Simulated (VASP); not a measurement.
CsHgS, 6 atoms in the cell. It takes space group P-6m2 (No. 187, hexagonal). The conventional cell has a = 4.912 Å, b = 4.912 Å, c = 5.200 Å, α = 90.00°, β = 90.00°, γ = 120.00°. Cs (site symmetry -6m2) is surrounded by 6 Hg at 3.85 Å and 6 S at 3.85 Å. Around Hg (site symmetry -6m2) lie 3 S at 2.84 Å. S (site symmetry -6m2) is surrounded by 3 Hg at 2.84 Å. The cell was built by a generator and needn't be a form met in nature. The cell isn't the ideal one: cell x2.

```yaml
Program: VASP 6.6.1
Task: single point
Functional: PBE
Potentials_or_basis: VASP PAW PBE potentials, release 64 (Cs_sv, Hg, S)
Cutoff: 520 eV
k_mesh: 6 × 6 × 2
Occupations: gaussian, width 0.1 eV
Spin: no spin polarisation
Dipole_correction: no
Further_INCAR_settings: ALGO = Fast; EDIFF = 1e-07; NBANDS = 36
```

Potentials or basis: VASP PAW PBE potentials, release 64 (Cs_sv, Hg, S).

The run is started by

```console
$ cat potpaw_PBE.64/Cs_sv/POTCAR potpaw_PBE.64/Hg/POTCAR potpaw_PBE.64/S/POTCAR > POTCAR
$ mpirun -np 1 vasp_std > vasp.out
```

Hardware: 1 thread of Intel(R) Xeon(R) Platinum 8375C CPU @ 2.90GHz (Ice Lake), with other jobs on the host.

Q: How long does it take, and how much memory?

A: Wall time 5.2 min on 1 thread of Intel(R) Xeon(R) Platinum 8375C CPU @ 2.90GHz (Ice Lake), with other jobs on the host, peak memory 0.41 GiB. Counts: scf iterations 18, k points 14.
